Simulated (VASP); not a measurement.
Computed with PBEsol GGA, VASP's PBE PAW potentials (set 64) (plane waves; VASP).

VASP input:

**INCAR**
```
PREC  =  Accurate
LCHARG  =  .FALSE.
LASPH  =  .TRUE.   # aspherical one-centre terms
ALGO  =  Normal   # blocked Davidson
SIGMA  =  0.01   # width (eV)
NELM  =  100
GGA  =  PS   # PBEsol
IBRION  =  8   # DFPT with symmetry
LWAVE  =  .FALSE.
NSW  =  1   # most ionic steps
LEPSILON  =  .TRUE.
EDIFF  =  1E-8   # SCF stop (eV)
LREAL  =  .FALSE.
ISMEAR  =  0
SYSTEM  =  Li2Te
LMAXMIX  =  4
ENCUT  =  520   # plane-wave cut-off (eV)
```

File POSCAR:
```
Li2Te
3.2249080
  0.0000000000   0.9999998852   0.9999998852
  0.9999998852   0.0000000000   0.9999998852
  0.9999998852   0.9999998852   0.0000000000
Li Te
2 1
Cart
  0.4999999426   0.4999999426   0.4999999426
  1.4999998278   1.4999998278   1.4999998278
  0.0000000000   0.0000000000   0.0000000000
```

### KPOINTS
```
Regular mesh
0
gamma
  6 6 6
```

POTCAR, in this order: Li_sv Te (PBE.64 set). Program: vasp_std.

The run wrote:

File OUTCAR:
```
 ion  position               nearest neighbor table
   1  0.250  0.250  0.250-   3 2.79   3 2.79   3 2.79   3 2.79
   2  0.750  0.750  0.750-   3 2.79   3 2.79   3 2.79   3 2.79
   3  0.000  0.000  0.000-   2 2.79   2 2.79   2 2.79   1 2.79   1 2.79   1 2.79   2 2.79   1 2.79
  LATTYP: Found a face centered cubic cell.
 ALAT       =     6.4498152596
 Subroutine PRICEL returns:
 Original cell was already a primitive cell.
 Subroutine GETGRP returns: Found 48 space group operations
The static configuration has the point symmetry O_h .
The dynamic configuration has the point symmetry O_h .
 Subroutine INISYM returns: Found 48 space group operations
 Subroutine IBZKPT returns following result:
 Found     16 irreducible k-points:

 Following reciprocal coordinates:
            Coordinates               Weight
  0.000000  0.000000  0.000000      1.000000
  0.166667  0.000000  0.000000      8.000000
  0.333333  0.000000  0.000000      8.000000
  0.500000  0.000000  0.000000      4.000000
  0.166667  0.166667  0.000000      6.000000
  0.333333  0.166667  0.000000     24.000000
  0.500000  0.166667  0.000000     24.000000
 -0.333333  0.166667  0.000000     24.000000
...
```

### OSZICAR
```
...
RMM:  10    -0.870840900742E+00   -0.27050E-04   -0.39825E-03  1471   0.419E-02    0.768E-03
RMM:  11    -0.870918880274E+00   -0.77980E-04   -0.20947E-03  1448   0.272E-02    0.780E-04
RMM:  12    -0.870958264771E+00   -0.39384E-04   -0.15236E-03  1479   0.155E-02    0.160E-03
RMM:  13    -0.870986116974E+00   -0.27852E-04   -0.76083E-04  1421   0.101E-02    0.172E-03
RMM:  14    -0.870985891306E+00    0.22567E-06   -0.46057E-04  1509   0.554E-03    0.982E-04
RMM:  15    -0.870982795243E+00    0.30961E-05   -0.15728E-04  1428   0.348E-03    0.600E-04
RMM:  16    -0.870983658088E+00   -0.86284E-06   -0.19309E-04  1389   0.233E-03    0.157E-04
RMM:  17    -0.870981215354E+00    0.24427E-05   -0.65536E-05  1310   0.151E-03    0.191E-04
RMM:  18    -0.870980296553E+00    0.91880E-06   -0.76673E-05  1019   0.101E-03    0.104E-04
RMM:  19    -0.870980146933E+00    0.14962E-06   -0.26038E-05  1042   0.700E-04    0.159E-05
RMM:  20    -0.870980347064E+00   -0.20013E-06   -0.35543E-05   900   0.490E-04    0.564E-05
RMM:  21    -0.870980391784E+00   -0.44719E-07   -0.12056E-05   833   0.345E-04    0.269E-05
RMM:  22    -0.870980571806E+00   -0.18002E-06   -0.15198E-05   786   0.256E-04    0.355E-05
RMM:  23    -0.870980706252E+00   -0.13445E-06   -0.56517E-06   677   0.187E-04    0.124E-05
RMM:  24    -0.870980878664E+00   -0.17241E-06   -0.68827E-06   703   0.147E-04    0.163E-05
RMM:  25    -0.870980963883E+00   -0.85219E-07   -0.25469E-06   603   0.110E-04    0.256E-06
 Linear response to external field, progress :
  Direction:   3
       N       E                     dE             d eps       ncg     rms          rms(c)
RMM:   1    -0.686135920045E+00   -0.68614E+00   -0.65976E-01  1083   0.805E+00
RMM:   2    -0.853636042658E+00   -0.16750E+00   -0.19490E-01  1337   0.216E+00    0.206E+00
RMM:   3    -0.800323110864E+00    0.53313E-01   -0.13050E-01  1238   0.178E+00    0.986E-01
RMM:   4    -0.837306786227E+00   -0.36984E-01   -0.10460E-01  1235   0.165E+00    0.186E-01
RMM:   5    -0.865952700273E+00   -0.28646E-01   -0.23922E-02  1352   0.729E-01    0.391E-02
RMM:   6    -0.869381925612E+00   -0.34292E-02   -0.12187E-02  1400   0.375E-01    0.230E-02
RMM:   7    -0.870453284199E+00   -0.10714E-02   -0.56554E-03  1471   0.207E-01    0.116E-02
RMM:   8    -0.870457598351E+00   -0.43142E-05   -0.49835E-03  1437   0.118E-01    0.152E-02
RMM:   9    -0.870810028659E+00   -0.35243E-03   -0.39888E-03  1504   0.682E-02    0.805E-03
RMM:  10    -0.870837508745E+00   -0.27480E-04   -0.38079E-03  1472   0.417E-02    0.791E-03
RMM:  11    -0.870921698301E+00   -0.84190E-04   -0.20832E-03  1444   0.272E-02    0.654E-04
RMM:  12    -0.870959646711E+00   -0.37948E-04   -0.17062E-03  1489   0.153E-02    0.157E-03
RMM:  13    -0.870987306611E+00   -0.27660E-04   -0.69823E-04  1428   0.982E-03    0.162E-03
RMM:  14    -0.870989163173E+00   -0.18566E-05   -0.50265E-04  1518   0.541E-03    0.122E-03
RMM:  15    -0.870982922248E+00    0.62409E-05   -0.14510E-04  1419   0.339E-03    0.555E-04
RMM:  16    -0.870981810526E+00    0.11117E-05   -0.18418E-04  1409   0.215E-03    0.107E-04
RMM:  17    -0.870980948910E+00    0.86162E-06   -0.55413E-05  1316   0.141E-03    0.928E-05
RMM:  18    -0.870980395951E+00    0.55296E-06   -0.77504E-05  1064   0.938E-04    0.120E-04
RMM:  19    -0.870980267048E+00    0.12890E-06   -0.22286E-05  1209   0.683E-04    0.140E-05
RMM:  20    -0.870980426884E+00   -0.15984E-06   -0.34394E-05   755   0.430E-04    0.544E-05
RMM:  21    -0.870980604236E+00   -0.17735E-06   -0.95456E-06   703   0.307E-04    0.807E-06
 Linear response DOF=           2
 Linear response progress:
  Degree of freedom:   1/  2
       N       E                     dE             d eps       ncg     rms          rms(c)
RMM:   1    -0.160341909224E+00   -0.16034E+00    0.42674E+00  1092   0.309E+01
RMM:   2    -0.165036421658E+00   -0.46945E-02   -0.26437E-02  1771   0.146E+00    0.896E-02
RMM:   3    -0.164891499511E+00    0.14492E-03   -0.39665E-03  2158   0.554E-01    0.460E-02
RMM:   4    -0.164752531637E+00    0.13897E-03   -0.81186E-04  2200   0.273E-01    0.747E-03
RMM:   5    -0.164812042830E+00   -0.59511E-04   -0.35498E-04  2232   0.145E-01    0.219E-03
RMM:   6    -0.164938258342E+00   -0.12622E-03   -0.16033E-04  2238   0.942E-02    0.265E-03
RMM:   7    -0.164955869937E+00   -0.17612E-04   -0.29020E-06  2332   0.338E-02    0.204E-03
RMM:   8    -0.165031014182E+00   -0.75144E-04   -0.53585E-05  2195   0.309E-02    0.127E-03
RMM:   9    -0.165112216295E+00   -0.81202E-04   -0.70222E-05  2076   0.293E-02    0.416E-04
RMM:  10    -0.165127125560E+00   -0.14909E-04   -0.70376E-05  2354   0.224E-02    0.152E-04
RMM:  11    -0.165131565215E+00   -0.44397E-05   -0.65811E-05  2457   0.204E-02    0.123E-04
RMM:  12    -0.165131332873E+00    0.23234E-06   -0.64957E-05  2367   0.194E-02    0.183E-04
RMM:  13    -0.165133034748E+00   -0.17019E-05   -0.61729E-05  2329   0.186E-02    0.123E-04
RMM:  14    -0.165133675035E+00   -0.64029E-06   -0.63037E-05  2367   0.180E-02    0.131E-04
RMM:  15    -0.165135255628E+00   -0.15806E-05   -0.63212E-05  2383   0.174E-02    0.178E-04
RMM:  16    -0.165136771180E+00   -0.15156E-05   -0.61714E-05  2194   0.170E-02    0.222E-04
RMM:  17    -0.165138379371E+00   -0.16082E-05   -0.61657E-05  2084   0.165E-02    0.251E-04
RMM:  18    -0.165139423434E+00   -0.10441E-05   -0.62167E-05  2287   0.160E-02    0.324E-04
RMM:  19    -0.165140371193E+00   -0.94776E-06   -0.62803E-05  2049   0.157E-02    0.431E-04
RMM:  20    -0.165140389331E+00   -0.18138E-07   -0.63213E-05  2224   0.153E-02    0.568E-04
RMM:  21    -0.165141172601E+00   -0.78327E-06   -0.63879E-05  2349   0.149E-02    0.642E-04
RMM:  22    -0.165142097625E+00   -0.92502E-06   -0.64218E-05  2259   0.145E-02    0.695E-04
RMM:  23    -0.165142470204E+00   -0.37258E-06   -0.63835E-05  2386   0.141E-02    0.769E-04
RMM:  24    -0.165142972977E+00   -0.50277E-06   -0.62360E-05  2163   0.138E-02    0.798E-04
RMM:  25    -0.165143238952E+00   -0.26598E-06   -0.60109E-05  2342   0.134E-02    0.848E-04
RMM:  26    -0.165143487962E+00   -0.24901E-06   -0.57511E-05  2186   0.130E-02    0.872E-04
 Linear response progress:
  Degree of freedom:   2/  2
       N       E                     dE             d eps       ncg     rms          rms(c)
RMM:   1    -0.493271296315E-01   -0.49327E-01    0.53953E-02  1284   0.116E+00
RMM:   2    -0.501306071250E-01   -0.80348E-03   -0.28127E-03  1257   0.309E-01    0.597E-02
RMM:   3    -0.505101085117E-01   -0.37950E-03   -0.58176E-04  1345   0.118E-01    0.333E-02
RMM:   4    -0.510043913078E-01   -0.49428E-03   -0.18906E-04  1334   0.707E-02    0.106E-02
RMM:   5    -0.510425540929E-01   -0.38163E-04   -0.39368E-05  1395   0.287E-02    0.105E-02
RMM:   6    -0.510412500282E-01    0.13041E-05   -0.53909E-06  1307   0.128E-02    0.276E-03
RMM:   7    -0.510549379176E-01   -0.13688E-04    0.17269E-06  1450   0.545E-03    0.235E-04
RMM:   8    -0.510538037062E-01    0.11342E-05    0.14024E-05  1428   0.254E-03    0.410E-04
RMM:   9    -0.510515941011E-01    0.22096E-05    0.55839E-07  1414   0.134E-03    0.938E-05
RMM:  10    -0.510523269880E-01   -0.73289E-06    0.43827E-06  1460   0.722E-04    0.947E-05
RMM:  11    -0.510522769332E-01    0.50055E-07    0.19644E-06  1527   0.391E-04    0.231E-05
RMM:  12    -0.510521801250E-01    0.96808E-07    0.64968E-07  1432   0.237E-04    0.272E-05
RMM:  13    -0.510521821898E-01   -0.20648E-08    0.16150E-07  1556   0.129E-04    0.112E-05
RMM:  14    -0.510521490562E-01    0.33134E-07    0.28542E-07  1355   0.840E-05    0.286E-05
RMM:  15    -0.510521278946E-01    0.21162E-07   -0.27568E-08  1541   0.478E-05    0.614E-06
RMM:  16    -0.510521283968E-01   -0.50222E-09    0.89788E-08  1363   0.291E-05    0.272E-06
 Linear response finished
```

**OUTCAR**
```
------------------------ aborting loop because EDIFF is reached ----------------------------------------

 HEAD OF MICROSCOPIC STATIC DIELECTRIC TENSOR (INDEPENDENT PARTICLE, excluding Hartree and local field effects)
 ------------------------------------------------------
           5.729214     0.000000    -0.000000
          -0.000000     5.729214     0.000000
          -0.000000     0.000000     5.729214
 ------------------------------------------------------

 MACROSCOPIC STATIC DIELECTRIC TENSOR (including local field effects in DFT)
 ------------------------------------------------------
           5.151047    -0.000000     0.000000
           0.000000     5.151047     0.000000
           0.000000     0.000000     5.151047
 ------------------------------------------------------

 PIEZOELECTRIC TENSOR (including local field effects)  for field in x, y, z        (e  Angst)
          XX          YY          ZZ          XY          YZ          ZX
  --------------------------------------------------------------------------------
  x     0.00000     0.00000     0.00000     0.00000     0.00000     0.00000
  y     0.00000     0.00000     0.00000     0.00000     0.00000     0.00000
  z     0.00000     0.00000     0.00000     0.00000     0.00000     0.00000

 PIEZOELECTRIC TENSOR (including local field effects)  for field in x, y, z        (C/m^2)
          XX          YY          ZZ          XY          YZ          ZX
  --------------------------------------------------------------------------------
  x     0.00000     0.00000     0.00000     0.00000     0.00000     0.00000
  y     0.00000     0.00000     0.00000     0.00000     0.00000     0.00000
  z     0.00000     0.00000     0.00000     0.00000     0.00000     0.00000

 BORN EFFECTIVE CHARGES (including local field effects) (in |e|, cummulative output)
 ---------------------------------------------------------------------------------
 ion    1
    1     0.97136     0.00000     0.00000
    2    -0.00000     0.97136     0.00000
    3     0.00000    -0.00000     0.97136
 ion    2
    1     0.97136     0.00000     0.00000
    2     0.00000     0.97136     0.00000
    3     0.00000     0.00000     0.97136
 ion    3
    1    -1.94272     0.00000    -0.00000
    2    -0.00000    -1.94272    -0.00000
    3     0.00000    -0.00000    -1.94272

   1 f  =    9.409181 THz    59.119625 2PiTHz  313.856478 cm-1    38.913226 meV
             X         Y         Z           dx          dy          dz
      1.612454  1.612454  1.612454     0.217424   -0.672850    0.000000
      4.837361  4.837361  4.837361    -0.217424    0.672850   -0.000000
      0.000000  0.000000  0.000000     0.000000   -0.000000    0.000000

   2 f  =    9.409181 THz    59.119625 2PiTHz  313.856478 cm-1    38.913226 meV
             X         Y         Z           dx          dy          dz
      1.612454  1.612454  1.612454    -0.000000   -0.000000    0.707107
      4.837361  4.837361  4.837361    -0.000000   -0.000000   -0.707107
      0.000000  0.000000  0.000000    -0.000000    0.000000    0.000000

   3 f  =    9.409181 THz    59.119625 2PiTHz  313.856478 cm-1    38.913226 meV
             X         Y         Z           dx          dy          dz
      1.612454  1.612454  1.612454     0.672850    0.217424    0.000000
      4.837361  4.837361  4.837361    -0.672850   -0.217424   -0.000000
      0.000000  0.000000  0.000000     0.000000    0.000000    0.000000

   4 f  =    7.773317 THz    48.841192 2PiTHz  259.289949 cm-1    32.147842 meV
             X         Y         Z           dx          dy          dz
      1.612454  1.612454  1.612454     0.000000    0.671169    0.000000
      4.837361  4.837361  4.837361     0.000000    0.671169   -0.000000
      0.000000  0.000000  0.000000     0.000000   -0.314743    0.000000

   5 f  =    7.773317 THz    48.841192 2PiTHz  259.289949 cm-1    32.147842 meV
             X         Y         Z           dx          dy          dz
      1.612454  1.612454  1.612454    -0.000000    0.000000    0.671169
      4.837361  4.837361  4.837361    -0.000000    0.000000    0.671169
      0.000000  0.000000  0.000000    -0.000000    0.000000   -0.314743

   6 f  =    7.773317 THz    48.841192 2PiTHz  259.289949 cm-1    32.147842 meV
             X         Y         Z           dx          dy          dz
      1.612454  1.612454  1.612454    -0.671169    0.000000   -0.000000
      4.837361  4.837361  4.837361    -0.671169   -0.000000    0.000000
      0.000000  0.000000  0.000000     0.314743   -0.000000    0.000000

   7 f/i=    0.000860 THz     0.005403 2PiTHz    0.028682 cm-1     0.003556 meV
             X         Y         Z           dx          dy          dz
      1.612454  1.612454  1.612454     0.014890    0.205562    0.083990
      4.837361  4.837361  4.837361     0.014890    0.205562    0.083990
      0.000000  0.000000  0.000000     0.063506    0.876693    0.358207

   8 f/i=    0.000860 THz     0.005403 2PiTHz    0.028682 cm-1     0.003556 meV
             X         Y         Z           dx          dy          dz
      1.612454  1.612454  1.612454     0.007661    0.083653   -0.206095
      4.837361  4.837361  4.837361     0.007661    0.083653   -0.206095
      0.000000  0.000000  0.000000     0.032675    0.356769   -0.878968

   9 f/i=    0.000860 THz     0.005403 2PiTHz    0.028682 cm-1     0.003556 meV
             X         Y         Z           dx          dy          dz
      1.612454  1.612454  1.612454    -0.221926    0.016680   -0.001479
      4.837361  4.837361  4.837361    -0.221926    0.016680   -0.001479
      0.000000  0.000000  0.000000    -0.946486    0.071139   -0.006310

 MACROSCOPIC STATIC DIELECTRIC TENSOR IONIC CONTRIBUTION
 ------------------------------------------------------
           3.258654    -0.000000    -0.000000
           0.000000     3.258654    -0.000000
          -0.000000    -0.000000     3.258654
 ------------------------------------------------------

 ELASTIC MODULI CONTR FROM IONIC RELAXATION (kBar)
 Direction    XX          YY          ZZ          XY          YZ          ZX
 --------------------------------------------------------------------------------
 XX          -0.0000     -0.0000     -0.0000      0.0000     -0.0000      0.0000
...
```
(Selected blocks of OUTCAR.)

The compound is Li2Te in the antifluorite structure. It was relaxed first.
